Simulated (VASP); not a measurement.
All values below come from PBE GGA with D3 dispersion (Becke-Johnson damping), VASP's PBE PAW potentials (set 64) (plane waves; VASP).

VASP ran on this input.

### INCAR
```
LCHARG=.False.
EDIFFG=-0.01   ! ionic stop
SIGMA=0.1
LASPH=.True.
IBRION=2   ! conjugate gradients
LREAL=.False.   ! projection in real space or not
ENCUT=520   ! plane-wave cut-off (eV)
ISMEAR=1   ! Methfessel-Paxton
LMAXMIX=6   ! l cut-off of mixed one-centre charges
SYSTEM=HgSe
NELM=100   ! most electronic steps
PREC=Accurate
ALGO=Normal
NSW=60   ! most ionic steps
GGA=PE   ! PBE
IVDW=12   ! D3, Becke-Johnson
EDIFF=1E-6   ! SCF stop (eV)
LWAVE=.False.
ISIF=3   ! ions, shape and volume
```

POSCAR:
```
HgSe
1.0
  0.0000000000   3.0915304091   3.0915304091
  3.0915304091   0.0000000000   3.0915304091
  3.0915304091   3.0915304091   0.0000000000
Hg Se
1 1
Cartesian
  0.0000000000   0.0000000000   0.0000000000
  1.5457652046   1.5457652046   1.5457652046
```

KPOINTS:
```
Automatic mesh
0
Gamma
9 9 9
0 0 0
```

POTCAR, in this order: Hg Se (PBE.64 set). Program: vasp_std.

Unless said otherwise, spin-orbit coupling is left out, though it shifts the bands of the heavy elements here.

Q: Predict the energy per atom (σ→0), dispersion energy, band gap (on the k-mesh).

A: 
| Property | Value |
|---|---|
| energy per atom (σ→0) | -2.354 eV/atom |
| dispersion energy | -0.634 eV |
| band gap (on the k-mesh) | none (metal, semimetal or under 0.01 eV) |

File OSZICAR:
```
...
DAV:   7    -0.407415638484E+01    0.92493E-02   -0.12744E-01   955   0.295E+00    0.263E+00
DAV:   8    -0.407343926507E+01    0.71712E-03   -0.15704E-02   965   0.181E+00    0.215E-01
DAV:   9    -0.407327087380E+01    0.16839E-03   -0.21964E-03  1050   0.741E-01    0.852E-02
DAV:  10    -0.407327120382E+01   -0.33002E-06   -0.20524E-04   955   0.212E-01    0.325E-02
DAV:  11    -0.407328787797E+01   -0.16674E-04   -0.54029E-05   940   0.852E-02    0.138E-02
DAV:  12    -0.407328568759E+01    0.21904E-05   -0.12643E-05  1005   0.553E-02    0.527E-03
DAV:  13    -0.407328599038E+01   -0.30280E-06   -0.16762E-06   837   0.863E-03
   1 F= -.47070748E+01 E0= -.47071705E+01  d E =-.470707E+01
```

The compound is HgSe in the zinc blende structure. It was relaxed first, which changed the volume by +5 %. The start is the result of an earlier pass.
